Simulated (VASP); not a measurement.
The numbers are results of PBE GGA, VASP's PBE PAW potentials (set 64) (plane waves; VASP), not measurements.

The input files of a VASP run:

INCAR:
```
SYSTEM = Ga35N36Si
PREC = Normal; ENCUT = 400; LREAL = Auto
LASPH = T; ISYM = 0; NELECT = 287.0
EDIFF = 1E-6; NELM = 100; NELMIN = 4
ALGO = Fast; LMAXMIX = 4
ISMEAR = 0; SIGMA = 0.05
GGA = PE
ISPIN = 2; MAGMOM = 72*0.0139; NUPDOWN = 1
LWAVE = T; LCHARG = F; LORBIT = 11
LHYPERFINE = T
```

**POSCAR**
```
Ga35N36Si
1
    4.8683178927    -8.4321738171     0.0000000000
    4.8683178927     8.4321738171     0.0000000000
    0.0000000000     0.0000000000    10.5562839806
Ga N Si
35 36 1
Direct
  0.2221085538   0.1109686318   0.2497889137
  0.1115698487   0.2231009378   0.9999675969
  0.2217254261   0.1103163385   0.7506297814
  0.1126261274   0.2215494220   0.5008004824
  0.2249032067   0.4457868246   0.2506568702
  0.1115402352   0.5550753105   0.9999807008
  0.2214888995   0.4437811864   0.7471007011
  0.1125283964   0.5572778942   0.5010549478
  0.2221095093   0.7777064398   0.2499190569
  0.1110443332   0.8888024388   0.0002728735
  0.2218002799   0.7777151020   0.7507308305
  0.1107922209   0.8885358416   0.5001102796
  0.5557983219   0.1112010612   0.2502807765
  0.4447815288   0.2230995275   0.0001332741
  0.5554453850   0.1108421621   0.7505360327
  0.4420281013   0.2214811253   0.5008027585
  0.5539452412   0.4457732448   0.2507991107
  0.4443323385   0.5554701326   0.9990489639
  0.5552086904   0.4436280040   0.7471468882
  0.5540812788   0.7748073929   0.2507552346
  0.4448415380   0.8882441942   0.0002349664
  0.5552541308   0.7776780466   0.7472400975
  0.4420000163   0.8863026079   0.5008538136
  0.8886602746   0.1111488408   0.2501589839
  0.7777057591   0.2221726096   0.0001632697
  0.8885973113   0.1108860587   0.7504738746
  0.7776137170   0.2219858104   0.5008751325
  0.8886039985   0.4441462635   0.2502292943
  0.7765402010   0.5550094556   0.0001993055
  0.8884657339   0.4441038214   0.7505633814
  0.7773442228   0.5571698231   0.5009085523
  0.8888336689   0.7777294221   0.2499400251
  0.7766389829   0.8882301221   0.0000263441
  0.8888366793   0.7775292092   0.7507034329
  0.7775289609   0.8864529008   0.5010734551
  0.2218354119   0.1105402363   0.4377275576
  0.1118185891   0.2239120381   0.1894202856
  0.2223085933   0.1112977365   0.9387682977
  0.1109283636   0.2217710241   0.6880613697
  0.2419489444   0.4541554149   0.4443805264
  0.1117423862   0.5545387435   0.1893976953
  0.2233297371   0.4449636795   0.9351426889
  0.1108616197   0.5554210715   0.6882409306
  0.2218234304   0.7774268706   0.4378621525
  0.1110098792   0.8887924534   0.1882677797
  0.2223984308   0.7775761679   0.9388113712
  0.1106852244   0.8884309855   0.6884495576
  0.5549950055   0.1104461057   0.4386503766
  0.4453411405   0.2238751847   0.1895745252
  0.5549806450   0.1107487650   0.9387542297
  0.4439764988   0.2216918273   0.6880897905
  0.5449314006   0.4540065040   0.4444345982
  0.4443256880   0.5554930071   0.1862696574
  0.5547232062   0.4448984142   0.9351920052
  0.4440132311   0.5551051241   0.6701231173
  0.5451062701   0.7570467275   0.4443690659
  0.4453351458   0.8880134596   0.1896503120
  0.5547575960   0.7763855104   0.9352306864
  0.4440334696   0.8884802488   0.6881061261
  0.8886841707   0.1104467654   0.4385892590
  0.7777495457   0.2222047508   0.1882288328
  0.8890340132   0.1108119830   0.9386498866
  0.7775344540   0.2219708707   0.6887883219
  0.8886182700   0.4444678878   0.4386443371
  0.7758219799   0.5545583360   0.1896463408
  0.8889138042   0.4448560081   0.9387266245
  0.7773956087   0.5553694121   0.6881249787
  0.8886595058   0.7774889548   0.4378734026
  0.7759030174   0.8879963205   0.1894588606
  0.8883650138   0.7774265210   0.9388901742
  0.7774610130   0.8884455702   0.6882458449
  0.4439565784   0.5550421148   0.4999524303
```

**KPOINTS**
```
Automatic mesh
0
Gamma
1 1 1
0 0 0
```

POTCAR, in this order: Ga N Si (PBE.64 set). Program: vasp_gam. Read from the step before: WAVECAR.

The run wrote:

**OSZICAR**
```
       N       E                     dE             d eps       ncg     rms          rms(c)
DAV:   1    -0.443844622345E+03   -0.44384E+03   -0.28586E-05   896   0.182E-02    0.850E-03
RMM:   2    -0.443844618720E+03    0.36243E-05   -0.11848E-05   672   0.510E-03    0.178E-03
RMM:   3    -0.443844618889E+03   -0.16804E-06   -0.48669E-06   698   0.327E-03    0.181E-03
RMM:   4    -0.443844618839E+03    0.49191E-07   -0.47326E-07   523   0.135E-03
   1 F= -.44384462E+03 E0= -.44382965E+03  d E =-.299396E-01  mag=     1.0000
```

OUTCAR:
```
------------------------ aborting loop because EDIFF is reached ----------------------------------------
  FORCE on cell =-STRESS in cart. coord.  units (eV):
  Direction    XX          YY          ZZ          XY          YZ          ZX
  --------------------------------------------------------------------------------------
  Total      -34.6491316    -34.3028073    -41.4673832     -0.0154010     -0.0016459      0.0226956
  in kB      -64.0535783    -63.4133513    -76.6580332     -0.0284709     -0.0030427      0.0419559
  external PRESSURE =     -68.0416543 kB  Pullay stress =       0.0000000 kB
  volume of cell :      866.68
      direct lattice vectors                 reciprocal lattice vectors
     4.868317893 -8.432173817  0.000000000     0.102704879 -0.059296690  0.000000000
     4.868317893  8.432173817  0.000000000     0.102704879  0.059296690  0.000000000
     0.000000000  0.000000000 10.556283981     0.000000000  0.000000000  0.094730305
 POSITION                                       TOTAL-FORCE (eV/Angst)
 -----------------------------------------------------------------------------------
      1.62153     -0.93715      2.63684        -0.002829      0.003180     -0.011203
      1.62928      0.94045     10.55594         0.006666     -0.000910      0.002131
      1.61648     -0.93942      7.92386         0.003937      0.005879      0.007824
      1.62687      0.91846      5.28659         0.009326      0.003837     -0.002100
      3.26513      1.86253      2.64601         0.011674     -0.004350     -0.001385
      3.24530      3.73996     10.55608         0.012579     -0.006949     -0.003425
      3.23875      1.87441      7.88661         0.008070      0.007851     -0.014465
      3.26083      3.75021      5.28928        -0.003161     -0.010238      0.000436
      4.86742      4.68489      2.63822        -0.001723     -0.001138     -0.012971
      4.86757      6.55819      0.00288        -0.015307     -0.000331      0.013225
      4.86596      4.68757      7.92493         0.004314     -0.008384     -0.007206
      4.86505      6.55807      5.27931         0.006610      0.005798      0.010349
      3.24717     -3.74892      2.64203        -0.005350     -0.007087     -0.000379
      3.25146     -1.86926      0.00141        -0.001438     -0.003655     -0.000259
      3.24370     -3.74897      7.92287        -0.009709      0.004629     -0.003738
      3.23017     -1.85969      5.28662         0.002392      0.005461      0.010142
      4.86695     -0.91213      2.64751        -0.005641      0.006732     -0.007398
      4.86736      0.93713     10.54624        -0.016022      0.001375     -0.011570
      4.86265     -0.94087      7.88709         0.010376      0.004653     -0.006945
      6.46945      1.86120      2.64704         0.004480      0.007740      0.009107
      6.48989      3.73885      0.00248        -0.002426      0.002112     -0.001399
      6.48914      1.87552      7.88808        -0.000152     -0.001942     -0.007324
      6.46660      3.74644      5.28716         0.008266      0.005688      0.004961
      4.86739     -6.55611      2.64075        -0.004479     -0.000731      0.001293
      4.86773     -4.68435      0.00172        -0.003865     -0.001171      0.016245
      4.86580     -6.55780      7.92222        -0.002940     -0.008101      0.005143
      4.86637     -4.68515      5.28738        -0.009744      0.002652      0.001090
      6.48825     -3.74774      2.64149        -0.002492     -0.005667     -0.002093
      6.48241     -1.86799      0.00210         0.009633     -0.003474      0.000505
      6.48737     -3.74694      7.92316         0.012428     -0.001153     -0.012932
      6.49684     -1.85655      5.28773         0.001434     -0.002630      0.001510
      8.11336     -0.93685      2.63844         0.002729      0.007282     -0.009313
      8.10511      0.94096      0.00028         0.016625     -0.007803      0.007825
      8.11240     -0.93856      7.92464        -0.002830      0.000536     -0.001081
      8.10079      0.91847      5.28947        -0.003987      0.008385     -0.007332
      1.61811     -0.93846      4.62078         0.003532      0.002025     -0.000873
      1.63444      0.94519      1.99957        -0.004151     -0.005768      0.002457
      1.62410     -0.93606      9.90990        -0.001616      0.004041      0.007585
      1.61969      0.93464      7.26337        -0.009699     -0.000389     -0.002492
      3.38886      1.78936      4.69101         0.003543     -0.005478     -0.009813
      3.24367      3.73374      1.99934        -0.001256      0.002564      0.008337
      3.25346      1.86886      9.87163         0.000877     -0.001830      0.000718
      3.24368      3.74860      7.26527        -0.005795     -0.002682     -0.001423
      4.86467      4.68494      4.62220        -0.002051      0.006972     -0.007536
      4.86736      6.55840      1.98741        -0.003428     -0.002221     -0.010173
      4.86819      4.68136      9.91036        -0.005034      0.006927      0.011114
      4.86402      6.55809      7.26747         0.007797      0.001677     -0.000459
      3.23958     -3.74851      4.63052         0.002603      0.003293      0.005460
      3.25796     -1.86744      2.00120         0.000644      0.000656     -0.004583
      3.24098     -3.74584      9.90976         0.008563     -0.006765      0.008958
      3.24069     -1.87434      7.26367        -0.008761     -0.004927     -0.006690
      4.86315     -0.76669      4.69158         0.005547      0.007614     -0.012633
      4.86744      0.93738      1.96632        -0.007478     -0.002240      0.009860
      4.86648     -0.92606      9.87215        -0.002112     -0.000997      0.001868
      4.86403      0.93675      7.07401         0.001588     -0.002529      0.017575
      6.33929      1.78712      4.69089        -0.000608     -0.003320     -0.005014
      6.49116      3.73274      2.00200        -0.000339      0.003005     -0.005688
      6.48043      1.86881      9.87256        -0.001370     -0.000408      0.002628
      6.48710      3.74765      7.26384        -0.001560      0.004323     -0.001082
      4.86409     -6.56223      4.62987         0.004362      0.009324      0.007952
      4.86810     -4.68445      1.98700        -0.005231      0.002926     -0.001622
      4.86757     -6.56210      9.90865        -0.007368      0.011651      0.013761
      4.86591     -4.68461      7.27105         0.002967     -0.001246      0.009749
      6.48989     -3.74515      4.63045         0.003710     -0.004669      0.001056
      6.47671     -1.86573      2.00196        -0.004301     -0.009999     -0.008002
      6.49322     -3.74437      9.90946        -0.009007     -0.007081      0.012922
      6.48832     -1.87216      7.26404        -0.009013     -0.006958      0.000020
      8.11134     -0.93741      4.62232        -0.003849     -0.008069     -0.004452
      8.10039      0.94519      1.99998         0.002978     -0.003662      0.001441
      8.10960     -0.93545      9.91119         0.007052     -0.001574     -0.002309
      8.11016      0.93584      7.26532        -0.000558      0.002540      0.000544
      4.86344      0.93669      5.27764         0.001382      0.005196     -0.006432
 -----------------------------------------------------------------------------------
    total drift:                                0.027709     -0.017147     -0.251340
  FREE ENERGIE OF THE ION-ELECTRON SYSTEM (eV)
  ---------------------------------------------------
  free  energy   TOTEN  =      -443.8446188393 eV

  energy  without entropy=     -443.8146792466  energy(sigma->0) =     -443.82964904

 total charge

# of ion       s       p       d       tot
------------------------------------------
    1        0.982   1.333   0.353   2.668
    2        0.981   1.318   0.345   2.644
    3        0.982   1.332   0.352   2.666
    4        0.976   1.294   0.337   2.608
    5        0.979   1.311   0.343   2.633
    6        0.980   1.318   0.345   2.644
    7        0.980   1.309   0.343   2.632
    8        0.976   1.294   0.338   2.608
    9        0.982   1.332   0.352   2.667
   10        0.982   1.333   0.351   2.666
   11        0.982   1.333   0.352   2.667
   12        0.981   1.334   0.351   2.666
...
```
(Selected blocks of OUTCAR.)

At this cut-off the stress carries a Pulay error, which pulls relaxed volumes low. The cell is charged, with a uniform compensating background, which also shifts the stress, so the pressure isn't a measure of real strain.  The supercell is sampled at Γ alone, which is coarse: total energies, pressure and levels can be off, energies of defects by several tenths of an eV.

The cell is a supercell with a defect, built from GaN (wurtzite): Si_Ga, charge +2. Si on a Ga site is a single donor, so the second missing electron comes from the valence band: the unpaired spin is a hole spread over the nitrogen atoms of the cell, not a level of the defect.
